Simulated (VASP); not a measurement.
Method: vdW-DF2, VASP's PBE PAW potentials (set 64) (plane waves; VASP 6.6.1).

A VASP calculation is set up with these files.

POSCAR:
```
PbTe
1
    0.0000000000     3.3954635749     3.3954635749
    3.3954635749     0.0000000000     3.3954635749
    3.3954635749     3.3954635749     0.0000000000
Te Pb
1 1
Direct
  0.5000000000   0.5000000000   0.5000000000
  1.0000000000   0.0000000000   0.0000000000
```

KPOINTS:
```
kpoints
0
G
 6 6 6
0 0 0
```

**INCAR**
```
# general
SYSTEM   = PbTe
PREC     = Accurate
ENCUT    = 520
LREAL    = F
LASPH    = T

# electronic loop
EDIFF    = 1E-6
NELM     = 100
ALGO     = Normal
LMAXMIX  = 4

# smearing
ISMEAR   = 0
SIGMA    = 0.05

# functional
GGA      = ML
LUSE_VDW = T
AGGAC    = 0.0
ZAB_VDW  = -1.8867

# ions
IBRION   = 2
NSW      = 60
ISIF     = 3
EDIFFG   = -0.01

# output
LWAVE    = F
LCHARG   = F
```

POTCAR, in this order: Te Pb_d (PBE.64 set). Program: vasp_std.

Output

OUTCAR:
```
 ion  position               nearest neighbor table
   1  0.500  0.500  0.500-   2 3.40   2 3.40   2 3.40   2 3.40   2 3.40   2 3.40
   2  0.000  0.000  0.000-   1 3.40   1 3.40   1 3.40   1 3.40   1 3.40   1 3.40
  LATTYP: Found a face centered cubic cell.
 ALAT       =     6.7909271498
 Subroutine PRICEL returns:
 Original cell was already a primitive cell.
 Subroutine GETGRP returns: Found 48 space group operations
The static configuration has the point symmetry O_h .
The dynamic configuration has the point symmetry O_h .
 Subroutine INISYM returns: Found 48 space group operations
 Subroutine IBZKPT returns following result:
 Found     16 irreducible k-points:

 Following reciprocal coordinates:
            Coordinates               Weight
  0.000000  0.000000  0.000000      1.000000
  0.166667  0.000000  0.000000      8.000000
  0.333333  0.000000  0.000000      8.000000
  0.500000  0.000000  0.000000      4.000000
  0.166667  0.166667  0.000000      6.000000
  0.333333  0.166667  0.000000     24.000000
  0.500000  0.166667  0.000000     24.000000
 -0.333333  0.166667  0.000000     24.000000
 -0.166667  0.166667  0.000000     12.000000
  0.333333  0.333333  0.000000      6.000000
  0.500000  0.333333  0.000000     24.000000
 -0.333333  0.333333  0.000000     12.000000
  0.500000  0.500000  0.000000      3.000000
  0.500000  0.333333  0.166667     24.000000
 -0.333333  0.333333  0.166667     24.000000
 -0.333333  0.500000  0.166667     12.000000
   k-points           NKPTS =     16   k-points in BZ     NKDIM =     16   number of bands    NBANDS=     14
   number of dos      NEDOS =    301   number of ions     NIONS =      2
   total plane-waves  NPLWV =  46656
   dimension x,y,z NGX =    36 NGY =   36 NGZ =   36
   dimension x,y,z NGXF=    72 NGYF=   72 NGZF=   72
   ions per type =               1   1
   PREC   = accura    normal or accurate (medium, high low for compatibility)
   ISTART =      0    job   : 0-new  1-cont  2-samecut
   ICHARG =      2    charge: 1-file 2-atom 10-const
   ISPIN  =      1    spin polarized calculation?
   LNONCOLLINEAR =      F non collinear calculations
   LSORBIT =      F    spin-orbit coupling
   INIWAV =      1    electr: 0-lowe 1-rand  2-diag
   ENCUT  =  520.0 eV  38.22 Ry    6.18 a.u.   8.93  8.93  8.93*2*pi/ulx,y,z
   NELM   =    100;   NELMIN=  2; NELMDL= -5     # of ELM steps
   EDIFF  = 0.1E-05   stopping-criterion for ELM
   LREAL  =      F    real-space projection
   NLSPLINE    = F    spline interpolate recip. space projectors
   LMAXMIX     =    4 max onsite mixed and CHGCAR
   VOSKOWN=      0    Vosko Wilk Nusair interpolation
   EDIFFG = -.1E-01   stopping-criterion for IOM
   NSW    =     60    number of steps for IOM
   NBLOCK =      1;   KBLOCK =     60    inner block; outer block
   IBRION =      2    ionic relax: 0-MD 1-quasi-New 2-CG
   NFREE  =      1    steps in history (QN), initial steepest desc. (CG)
   ISIF   =      3    stress and relaxation
   ISYM   =      2    0-nonsym 1-usesym 2-fastsym
   TEIN   =    0.0    initial temperature
   TEBEG  =    0.0;   TEEND  =   0.0 temperature during run
   SMASS  =  -3.00    Nose mass-parameter (am)
   PSTRESS=    0.0 pullay stress
   NELECT =      20.0000    total number of electrons
   EFERMI =   0.00;   METHOD = LEGACY
   ISMEAR =     0;   SIGMA  =   0.05  broadening in eV -4-tet -1-fermi 0-gaus
   IALGO  =     38    algorithm
   LDIAG  =      T    sub-space diagonalisation (order eigenvalues)
   IMIX   =      4    mixing-type and parameters
     AMIX     =   0.40;   BMIX     =  1.00
     AMIX_MAG =   1.60;   BMIX_MAG =  1.00
     AMIN     =   0.10
   GGA     = ML    functional components
   VOSKOWN =     0    Vosko Wilk Nusair interpolation
   LHFCALC =     F    Hartree Fock is set to
...
```

OSZICAR:
```
       N       E                     dE             d eps       ncg     rms          rms(c)
DAV:   1     0.163645650267E+03    0.16365E+03   -0.90066E+03   448   0.135E+03
DAV:   2     0.981857434329E+01   -0.15383E+03   -0.15038E+03   472   0.335E+02
DAV:   3    -0.203376537302E+01   -0.11852E+02   -0.11756E+02   586   0.101E+02
DAV:   4    -0.235366563463E+01   -0.31990E+00   -0.31975E+00   518   0.206E+01
DAV:   5    -0.236561065072E+01   -0.11945E-01   -0.11945E-01   644   0.342E+00    0.258E+00
DAV:   6    -0.207256047036E+01    0.29305E+00   -0.87126E-01   514   0.654E+00    0.145E+00
DAV:   7    -0.207161610027E+01    0.94437E-03   -0.12114E-01   520   0.191E+00    0.842E-01
DAV:   8    -0.207382591112E+01   -0.22098E-02   -0.11324E-02   466   0.112E+00    0.140E-01
DAV:   9    -0.207372188574E+01    0.10403E-03   -0.26149E-03   570   0.405E-01    0.556E-02
DAV:  10    -0.207378272733E+01   -0.60842E-04   -0.25984E-04   460   0.128E-01    0.287E-02
DAV:  11    -0.207380677135E+01   -0.24044E-04   -0.54333E-05   466   0.712E-02    0.685E-03
DAV:  12    -0.207380756699E+01   -0.79564E-06   -0.17654E-06   504   0.172E-02
   1 F= -.20738076E+01 E0= -.20738076E+01  d E =-.207381E+01
```

OUTCAR:
```
------------------------ aborting loop because EDIFF is reached ----------------------------------------
  FORCE on cell =-STRESS in cart. coord.  units (eV):
  Direction    XX          YY          ZZ          XY          YZ          ZX
  --------------------------------------------------------------------------------------
  Total       -0.0042473     -0.0042473     -0.0042473      0.0000000      0.0000000     -0.0000000
  in kB       -0.0869160     -0.0869160     -0.0869160      0.0000000      0.0000000     -0.0000000
  external PRESSURE =      -0.0869160 kB  Pullay stress =       0.0000000 kB
  volume of cell :       78.29
      direct lattice vectors                 reciprocal lattice vectors
     0.000000000  3.395463575  3.395463575    -0.147255298  0.147255298  0.147255298
     3.395463575  0.000000000  3.395463575     0.147255298 -0.147255298  0.147255298
     3.395463575  3.395463575  0.000000000     0.147255298  0.147255298 -0.147255298
  FREE ENERGIE OF THE ION-ELECTRON SYSTEM (eV)
  ---------------------------------------------------
  free  energy   TOTEN  =        -2.0738075670 eV

  energy  without entropy=       -2.0738075670  energy(sigma->0) =       -2.07380757

 reached required accuracy - stopping structural energy minimisation
```
(Selected blocks of OUTCAR.)

The compound is PbTe in the rock salt structure. It was relaxed first, which changed the volume by +16 %. The start is the result of an earlier pass.
